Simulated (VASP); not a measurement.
These are PBE GGA, VASP's PBE PAW potentials (set 64) (plane waves; VASP) values and carry that method's errors.

Input for VASP

File KPOINTS:
```
Automatic mesh
0
Gamma
6 6 6
0 0 0
```

POSCAR:
```
K2S
1.0
  0.0000000000   3.7297298228   3.7297298228
  3.7297298228   0.0000000000   3.7297298228
  3.7297298228   3.7297298228   0.0000000000
K S
2 1
Cart
  1.8648649114   1.8648649114   1.8648649114
  5.5945947342   5.5945947342   5.5945947342
  3.7297298228   3.7297298228  -0.1500000004
```

INCAR:
```
ISMEAR = 0
ISIF = 2   # forces and stress, cell fixed
ENCUT = 480   # plane-wave cut-off (eV)
ALGO = Normal   # blocked Davidson
NELM = 100   # most electronic steps
SIGMA = 0.05   # width (eV)
EDIFF = 1E-7
LWAVE = .False.
PREC = Accurate
LREAL = .False.   # projection in real space or not
LASPH = .True.   # aspherical one-centre terms
GGA = PE   # PBE
SYSTEM = K2S
LCHARG = .False.
```

POTCAR, in this order: K_sv S (PBE.64 set). Program: vasp_std.

Predict the energy per atom (σ→0), largest force, band gap (on the k-mesh).

The energy per atom (σ→0) is -3.132 eV/atom. The band gap (on the k-mesh) is 2.31 eV and the largest force comes out as 0.309 eV/Å.

OSZICAR:
```
...
DAV:  11    -0.939721916190E+01   -0.38558E-03   -0.26796E-03  1232   0.188E-01    0.403E-02
DAV:  12    -0.939746130528E+01   -0.24214E-03   -0.69482E-04  1040   0.100E-01    0.498E-02
DAV:  13    -0.939746628741E+01   -0.49821E-05   -0.13488E-04  1312   0.379E-02    0.825E-03
DAV:  14    -0.939746770432E+01   -0.14169E-05   -0.33114E-06  1264   0.100E-02    0.515E-03
DAV:  15    -0.939746783647E+01   -0.13214E-06   -0.84081E-07  1064   0.385E-03    0.100E-03
DAV:  16    -0.939746796083E+01   -0.12436E-06   -0.94994E-08   848   0.184E-03    0.119E-03
DAV:  17    -0.939746799158E+01   -0.30745E-07   -0.13228E-08  1032   0.611E-04
   1 F= -.93974680E+01 E0= -.93974680E+01  d E =-.250091E-18
```

The compound is K2S in the antifluorite structure. This cell was strained or had an atom moved on purpose.
